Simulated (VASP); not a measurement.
```yaml
crystal:
  lattice:
    - [12.18147, 0.00000, 0.00000]
    - [-6.09074, 10.54946, 0.00000]
    - [0.00000, 0.00000, 13.38378]
  atoms:
    - { symbol: Ga, position: [0.11111, 0.22222, 0.50015] }
    - { symbol: Ga, position: [0.22222, 0.11111, 0.25015] }
    - { symbol: Ga, position: [0.11111, 0.22222, 0.00015] }
    - { symbol: Ga, position: [0.22222, 0.11111, 0.75015] }
    - { symbol: Ga, position: [0.11111, 0.55556, 0.50015] }
    - { symbol: Ga, position: [0.22222, 0.44444, 0.25015] }
    - { symbol: Ga, position: [0.11111, 0.55556, 0.00015] }
    - { symbol: Ga, position: [0.22222, 0.44444, 0.75015] }
    - { symbol: Ga, position: [0.11111, 0.88889, 0.50015] }
    - { symbol: Ga, position: [0.22222, 0.77778, 0.25015] }
    - { symbol: Ga, position: [0.11111, 0.88889, 0.00015] }
    - { symbol: Ga, position: [0.22222, 0.77778, 0.75015] }
    - { symbol: Ga, position: [0.44444, 0.22222, 0.50015] }
    - { symbol: Ga, position: [0.55556, 0.11111, 0.25015] }
    - { symbol: Ga, position: [0.44444, 0.22222, 0.00015] }
    - { symbol: Ga, position: [0.55556, 0.11111, 0.75015] }
    - { symbol: Ga, position: [0.44444, 0.55556, 0.50015] }
    - { symbol: Ga, position: [0.55556, 0.44444, 0.25015] }
    - { symbol: Ga, position: [0.44444, 0.55556, 0.00015] }
    - { symbol: Ga, position: [0.55556, 0.44444, 0.75015] }
    - { symbol: Ga, position: [0.44444, 0.88889, 0.50015] }
    - { symbol: Ga, position: [0.55556, 0.77778, 0.25015] }
    - { symbol: Ga, position: [0.44444, 0.88889, 0.00015] }
    - { symbol: Ga, position: [0.55556, 0.77778, 0.75015] }
    - { symbol: Ga, position: [0.77778, 0.22222, 0.50015] }
    - { symbol: Ga, position: [0.88889, 0.11111, 0.25015] }
    - { symbol: Ga, position: [0.77778, 0.22222, 0.00015] }
    - { symbol: Ga, position: [0.88889, 0.11111, 0.75015] }
    - { symbol: Ga, position: [0.77778, 0.55556, 0.50015] }
    - { symbol: Ga, position: [0.88889, 0.44444, 0.25015] }
    - { symbol: Ga, position: [0.77778, 0.55556, 0.00015] }
    - { symbol: Ga, position: [0.88889, 0.44444, 0.75015] }
    - { symbol: Ga, position: [0.77778, 0.88889, 0.50015] }
    - { symbol: Ga, position: [0.88889, 0.77778, 0.25015] }
    - { symbol: Ga, position: [0.77778, 0.88889, 0.00015] }
    - { symbol: Ga, position: [0.88889, 0.77778, 0.75015] }
    - { symbol: As, position: [0.11111, 0.22222, 0.18685] }
    - { symbol: As, position: [0.22222, 0.11111, 0.43685] }
    - { symbol: As, position: [0.11111, 0.22222, 0.68685] }
    - { symbol: As, position: [0.22222, 0.11111, 0.93685] }
    - { symbol: As, position: [0.11111, 0.55556, 0.18685] }
    - { symbol: As, position: [0.22222, 0.44444, 0.43685] }
    - { symbol: As, position: [0.11111, 0.55556, 0.68685] }
    - { symbol: As, position: [0.22222, 0.44444, 0.93685] }
    - { symbol: As, position: [0.11111, 0.88889, 0.18685] }
    - { symbol: As, position: [0.22222, 0.77778, 0.43685] }
    - { symbol: As, position: [0.11111, 0.88889, 0.68685] }
    - { symbol: As, position: [0.22222, 0.77778, 0.93685] }
    - { symbol: As, position: [0.44444, 0.22222, 0.18685] }
    - { symbol: As, position: [0.55556, 0.11111, 0.43685] }
    - { symbol: As, position: [0.44444, 0.22222, 0.68685] }
    - { symbol: As, position: [0.55556, 0.11111, 0.93685] }
    - { symbol: As, position: [0.44444, 0.55556, 0.18685] }
    - { symbol: As, position: [0.55556, 0.44444, 0.43685] }
    - { symbol: As, position: [0.44444, 0.55556, 0.68685] }
    - { symbol: As, position: [0.55556, 0.44444, 0.93685] }
    - { symbol: As, position: [0.44444, 0.88889, 0.18685] }
    - { symbol: As, position: [0.55556, 0.77778, 0.43685] }
    - { symbol: As, position: [0.44444, 0.88889, 0.68685] }
    - { symbol: As, position: [0.55556, 0.77778, 0.93685] }
    - { symbol: As, position: [0.77778, 0.22222, 0.18685] }
    - { symbol: As, position: [0.88889, 0.11111, 0.43685] }
    - { symbol: As, position: [0.77778, 0.22222, 0.68685] }
    - { symbol: As, position: [0.88889, 0.11111, 0.93685] }
    - { symbol: As, position: [0.77778, 0.55556, 0.18685] }
    - { symbol: As, position: [0.88889, 0.44444, 0.43685] }
    - { symbol: As, position: [0.77778, 0.55556, 0.68685] }
    - { symbol: As, position: [0.88889, 0.44444, 0.93685] }
    - { symbol: As, position: [0.77778, 0.88889, 0.18685] }
    - { symbol: As, position: [0.88889, 0.77778, 0.43685] }
    - { symbol: As, position: [0.77778, 0.88889, 0.68685] }
    - { symbol: As, position: [0.88889, 0.77778, 0.93685] }
```

These are PBE GGA, VASP's PBE PAW potentials (set 64) (plane waves; VASP) values and carry that method's errors. Numerical set-up: PREC = Normal, LREAL = Auto, 400 eV cut-off, 1×1×1 Γ-centred mesh, Gaussian smearing of 0.050 eV, potentials Ga As.

The supercell is sampled at Γ alone, which is coarse: total energies, pressure and levels can be off, energies of defects by several tenths of an eV.

### Question
Estimate the energy per atom (σ→0).

### Answer

| Quantity | Value |
|---|---|
| energy per atom (σ→0) | -3.992 eV/atom |

Only differences to runs with the same potentials and settings are physical.

The cell is a supercell, built from a database entry that may be metastable or hypothetical.
